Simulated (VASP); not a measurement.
# TiP (F-43m) in VASP: a series of runs

One crystal, TiP, is run at these levels: PBE; tasks: single point, relaxation of cell and atoms.

Everything below comes from runs of VASP 6.6.1. Logs are shortened: lines on timing, memory, paths and dates and some standing lists are left out, and cuts for length are marked.

### Step 1. The crystal as given

It takes space group F-43m (No. 216, cubic). The conventional cell has a = 5.551 Å, b = 5.551 Å, c = 5.551 Å, α = 90.00°, β = 90.00°, γ = 90.00°. Ti (site symmetry -43m) has 4 P at 2.40 Å as nearest neighbours. Around P (site symmetry -43m) lie 4 Ti at 2.40 Å.

The cell was built by a generator and needn't be a form met in nature.

### Step 2. Single point, PBE

File INCAR:

```
PREC     = Accurate       # precision mode
ENCUT    = 520            # plane-wave cutoff, eV
EDIFF    = 1E-6           # SCF threshold, eV
ISMEAR   = 0              # smearing method
SIGMA    = 0.1            # smearing width, eV
LREAL    = F              # projectors in reciprocal space
LASPH    = T              # aspherical terms in the spheres
NELM     = 100            # most SCF steps
ALGO     = Normal         # electronic algorithm
ISIF     = 2              # what is computed and relaxed
LWAVE    = F              # write WAVECAR
LCHARG   = F              # write CHGCAR
GGA      = PE             # functional
NBANDS   = 16             # bands
```

File KPOINTS:

```
regular mesh
0
Gamma
  18 18 18
```

File POSCAR:

```
TiP
1.0
    0.0000000000      2.7753050052      2.7753050052
    2.7753050052      0.0000000000      2.7753050052
    2.7753050052      2.7753050052      0.0000000000
Ti P
1 1
Direct
    0.5000000000      0.5000000000      0.5000000000
    0.7500000000      0.7500000000      0.7500000000
```

Potentials or basis: VASP PAW PBE potentials, release 64 (Ti_sv, P).

Run with:

```sh
$ cat potpaw_PBE.64/Ti_sv/POTCAR potpaw_PBE.64/P/POTCAR > POTCAR
$ mpirun -np 1 vasp_std > vasp.out
```

OUTCAR:

```text
PREC = Accurate
   ENCUT = 520
   EDIFF = 1E-6
   ISMEAR = 0
   LREAL = F
   LASPH = T
   NELM = 100
   ISIF = 2
   GGA = PE

 ion  position               nearest neighbor table
   1  0.500  0.500  0.500-   2 2.40   2 2.40   2 2.40   2 2.40
   2  0.750  0.750  0.750-   1 2.40   1 2.40   1 2.40   1 2.40

  LATTYP: Found a face centered cubic cell.
 ALAT       =     5.5506100104

  Lattice vectors:

 A1 = (   0.0000000000,   2.7753050052,   2.7753050052)
 A2 = (   2.7753050052,   0.0000000000,   2.7753050052)
 A3 = (   2.7753050052,   2.7753050052,   0.0000000000)

Analysis of symmetry for initial positions (statically):
=====================================================================
 Subroutine PRICEL returns:
 Original cell was already a primitive cell.

 Routine SETGRP: Setting up the symmetry group for a
 face centered cubic supercell.

 Subroutine GETGRP returns: Found 24 space group operations
 (whereof 24 operations were pure point group operations)
 out of a pool of 48 trial point group operations.

The static configuration has the point symmetry T_d .

Analysis of symmetry for dynamics (positions and initial velocities):
=====================================================================
 Subroutine PRICEL returns:
 Original cell was already a primitive cell.

 Routine SETGRP: Setting up the symmetry group for a
 face centered cubic supercell.

 Subroutine GETGRP returns: Found 24 space group operations
 (whereof 24 operations were pure point group operations)
 out of a pool of 48 trial point group operations.

The dynamic configuration has the point symmetry T_d .

 Subroutine INISYM returns: Found 24 space group operations
 (whereof 24 operations are pure point group operations),
 and found     1 'primitive' translations

----------------------------------------------------------------------------------------

                                     Primitive cell

  volume of cell :      42.7526

  direct lattice vectors                    reciprocal lattice vectors
     0.000000000  2.775305005  2.775305005    -0.180160378  0.180160378  0.180160378
     2.775305005  0.000000000  2.775305005     0.180160378 -0.180160378  0.180160378
     2.775305005  2.775305005  0.000000000     0.180160378  0.180160378 -0.180160378

  length of vectors
     3.924873978  3.924873978  3.924873978     0.312046929  0.312046929  0.312046929

  position of ions in fractional coordinates (direct lattice)
[... 73 lines left out ...]
   ISPIN  =      1    spin polarized calculation?
   LNONCOLLINEAR =      F non collinear calculations
   LSORBIT =      F    spin-orbit coupling
   LASPH  =      T    aspherical Exc in radial PAW
   ENCUT  =  520.0 eV  38.22 Ry    6.18 a.u.   7.30  7.30  7.30*2*pi/ulx,y,z
   NELM   =    100;   NELMIN=  2; NELMDL= -5     # of ELM steps
   EDIFF  = 0.1E-05   stopping-criterion for ELM
   LREAL  =      F    real-space projection
   EDIFFG = 0.1E-04   stopping-criterion for IOM
   NSW    =      0    number of steps for IOM
   IBRION =     -1    ionic relax: 0-MD 1-quasi-New 2-CG
   NFREE  =      0    steps in history (QN), initial steepest desc. (CG)
   ISIF   =      2    stress and relaxation
   ISYM   =      2    0-nonsym 1-usesym 2-fastsym
   POTIM  = 0.5000    time-step for ionic-motion
   TEBEG  =    0.0;   TEEND  =   0.0 temperature during run
   PSTRESS=    0.0 pullay stress
   NELECT =      17.0000    total number of electrons
   NUPDOWN=      -1.0000    fix difference up-down
   EMIN   =  10.00;   EMAX   =-10.00  energy-range for DOS
   EFERMI =   0.00;   METHOD = LEGACY
   ISMEAR =     0;   SIGMA  =   0.10  broadening in eV -4-tet -1-fermi 0-gaus
   EFERMI_NEDOS =   21; number of points for ismear=-14 and -15
   IALGO  =     38    algorithm
   IMIX   =      4    mixing-type and parameters
     AMIX     =   0.40;   BMIX     =  1.00
     AMIX_MAG =   1.60;   BMIX_MAG =  1.00
  volume/ion in A,a.u.               =      21.38       144.25
  Fermi-wavevector in a.u.,A,eV,Ry     =   1.203845  2.274936 19.718131  1.449242
  Thomas-Fermi vector in A             =   2.339586
   LORBIT       =      0    0 simple, 1 ext, 2 COOP (PROOUT), +10 PAW based schemes
   GGA     = PE    functional components
   LHFCALC =     F    Hartree Fock is set to
   AEXX    =    0.0000 exact exchange contribution
   IVDW    =     0    specifies the selected vdW correction
   LEPSILON=     F    determine dielectric tensor
   LRPA    =     F    only Hartree local field effects (RPA)
 non-spin polarized calculation
 Gauss-broadening in eV      SIGMA  =   0.10
  energy-cutoff  :      520.00
  volume of cell :       42.75
 maximum number of plane-waves:      1177
 NGX is ok and might be reduce to    30
   NGX = 15   NGY = 15   NGZ = 15

 number of electron      17.0000002 magnetization

 Free energy of the ion-electron system (eV)
  ---------------------------------------------------
  ext. energy  EPLUGINS =         0.00000000
  ---------------------------------------------------
  free energy    TOTEN  =       -14.23948663 eV

  energy without entropy =      -14.23062625  energy(sigma->0) =      -14.23505644

 E-fermi :   5.5001     XC(G=0):  -9.7568

 val. band max:        5.5000638744   @ k =   0.5000   0.2222   0.0000
 cond. band min:       5.5075876892   @ k =  -0.3333   0.2778   0.0556
 fundamental gap:      0.0075238148
 Fermi energy:         5.5001358759

 k-point     1 :       0.0000    0.0000    0.0000
  band No.  band energies     occupation
      1     -51.9603      2.00000
      2     -28.2071      2.00000
      3     -28.2071      2.00000
      4     -28.2071      2.00000
      5      -5.5748      2.00000
      6       2.8048      2.00000
[... 433 lines left out ...]
      3     -28.2110      2.00000
      4     -28.2095      2.00000
      5      -5.0815      2.00000
      6       2.0248      2.00000
[... 8 lines left out ...]
     15      12.9441      0.00000
     16      13.6129      0.00000

 [... further k-points ...]
[... 5 lines left out ...]
  --------------------------------------------------------------------------------------
  -------------------------------------------------------------------------------------
  Total        0.0045560      0.0045560      0.0045560      0.0000000     -0.0000000     -0.0000000
  in kB        0.1707373      0.1707373      0.1707373      0.0000000     -0.0000000     -0.0000000
  external PRESSURE =       0.1707373 kB  Pullay stress =       0.0000000 kB

 VOLUME and BASIS-vectors are now :
 -----------------------------------------------------------------------------
  energy-cutoff  :      520.00
  volume of cell :       42.75
      direct lattice vectors                 reciprocal lattice vectors
     0.000000000  2.775305005  2.775305005    -0.180160378  0.180160378  0.180160378
     2.775305005  0.000000000  2.775305005     0.180160378 -0.180160378  0.180160378
     2.775305005  2.775305005  0.000000000     0.180160378  0.180160378 -0.180160378

 POSITION                                       TOTAL-FORCE (eV/Angst)
 -----------------------------------------------------------------------------------
      2.77531      2.77531      2.77531        -0.000000     -0.000000     -0.000000
      4.16296      4.16296      4.16296         0.000000      0.000000      0.000000
 -----------------------------------------------------------------------------------
    total drift:                                0.000000      0.000000      0.000000

  FREE ENERGIE OF THE ION-ELECTRON SYSTEM (eV)
  ---------------------------------------------------
  free  energy   TOTEN  =       -14.2394866316 eV

  energy  without entropy=      -14.2306262472  energy(sigma->0) =      -14.23505644
```

Wall time 61 s (1 thread of Intel Xeon 6975P-C (Granite Rapids), shared host); peak memory 0.26 GiB.

What came out:

```
Free energy            : -14.2395 eV
Pressure               : 0.0 GPa
Band gap on the k mesh : none (metal or under the smearing width)
```

### Step 3. Relaxation of cell and atoms, PBE

File INCAR:

```
  PREC = Accurate
  ENCUT = 600
  EDIFF = 1E-7
  ISMEAR = 0
  SIGMA = 0.1
  LREAL = False
  LASPH = True
  NELM = 100
  ALGO = Normal
  ISIF = 3
  LWAVE = False
  LCHARG = False
  GGA = PE
  IBRION = 2
  NSW = 100
  EDIFFG = -0.01
```

File KPOINTS:

```
Automatic mesh
0
Gamma
  18 18 18
```

POSCAR is that of step 2.

Potentials or basis: VASP PAW PBE potentials, release 64 (Ti_sv, P).

Run with:

```sh
$ cat potpaw_PBE.64/Ti_sv/POTCAR potpaw_PBE.64/P/POTCAR > POTCAR
$ mpirun -np 1 vasp_std > vasp.out
```

OUTCAR:

```text
PREC = Accurate
   ENCUT = 600
   EDIFF = 1E-7
   ISMEAR = 0
   LREAL = False
   LASPH = True
   NELM = 100
   ISIF = 3
   GGA = PE
   IBRION = 2
   NSW = 100
   EDIFFG = -0.01

 ion  position               nearest neighbor table
   1  0.500  0.500  0.500-   2 2.40   2 2.40   2 2.40   2 2.40
   2  0.750  0.750  0.750-   1 2.40   1 2.40   1 2.40   1 2.40

  LATTYP: Found a face centered cubic cell.
 ALAT       =     5.5506100104

  Lattice vectors:

[... 541 lines left out ...]
      8       2.9934      2.00000
      9       5.8113      0.00001
     10       6.0092      0.00000
     11       8.0106      0.00000
     12       9.2172      0.00000

 [... further k-points ...]
[... 5 lines left out ...]
  --------------------------------------------------------------------------------------
  -------------------------------------------------------------------------------------
  Total        0.0013992      0.0013992      0.0013992      0.0000000      0.0000000      0.0000000
  in kB        0.0524366      0.0524366      0.0524366      0.0000000      0.0000000      0.0000000
  external PRESSURE =       0.0524366 kB  Pullay stress =       0.0000000 kB

 VOLUME and BASIS-vectors are now :
 -----------------------------------------------------------------------------
  energy-cutoff  :      600.00
  volume of cell :       42.75
      direct lattice vectors                 reciprocal lattice vectors
     0.000000000  2.775305005  2.775305005    -0.180160378  0.180160378  0.180160378
     2.775305005  0.000000000  2.775305005     0.180160378 -0.180160378  0.180160378
     2.775305005  2.775305005  0.000000000     0.180160378  0.180160378 -0.180160378

 POSITION                                       TOTAL-FORCE (eV/Angst)
 -----------------------------------------------------------------------------------
      2.77531      2.77531      2.77531         0.000000      0.000000      0.000000
      4.16296      4.16296      4.16296        -0.000000     -0.000000     -0.000000
 -----------------------------------------------------------------------------------
    total drift:                                0.000000      0.000000      0.000000

  FREE ENERGIE OF THE ION-ELECTRON SYSTEM (eV)
  ---------------------------------------------------
  free  energy   TOTEN  =       -14.2394620387 eV

  energy  without entropy=      -14.2306018389  energy(sigma->0) =      -14.23503194

 reached required accuracy - stopping structural energy minimisation
```

CONTCAR:

```text
TiP
   1.00000000000000
     0.0000000000000000    2.7753050051999999    2.7753050051999999
     2.7753050051999999    0.0000000000000000    2.7753050051999999
     2.7753050051999999    2.7753050051999999    0.0000000000000000
  Ti              P
     1     1
Direct
     0.5000000000000000    0.5000000000000000    0.5000000000000000
     0.7500000000000000    0.7500000000000000    0.7500000000000000

  0.00000000E+00  0.00000000E+00  0.00000000E+00
  0.00000000E+00  0.00000000E+00  0.00000000E+00
```

It took 41 s on 1 thread of Intel Xeon 6975P-C (Granite Rapids), shared host; peak memory 0.28 GiB.

What came out:

* Free energy: -14.2395 eV
* Pressure after relaxing: 0.0 GPa
* Band gap on the k mesh: none (metal or under the smearing width)

Final structure:
```cif
data_structure
_symmetry_space_group_name_H-M 'P 1'
_symmetry_Int_Tables_number 1
_cell_length_a 3.9249
_cell_length_b 3.9249
_cell_length_c 3.9249
_cell_angle_alpha 60.000
_cell_angle_beta 60.000
_cell_angle_gamma 60.000
_cell_volume 42.75
loop_
_atom_site_label
_atom_site_type_symbol
_atom_site_fract_x
_atom_site_fract_y
_atom_site_fract_z
_atom_site_occupancy
Ti1 Ti 0.50000 0.50000 0.50000 1
P1 P 0.75000 0.75000 0.75000 1
```

Caveat: the relaxation stopped at its first step, so nothing moved.

(Part 1 of 2 ends here.)
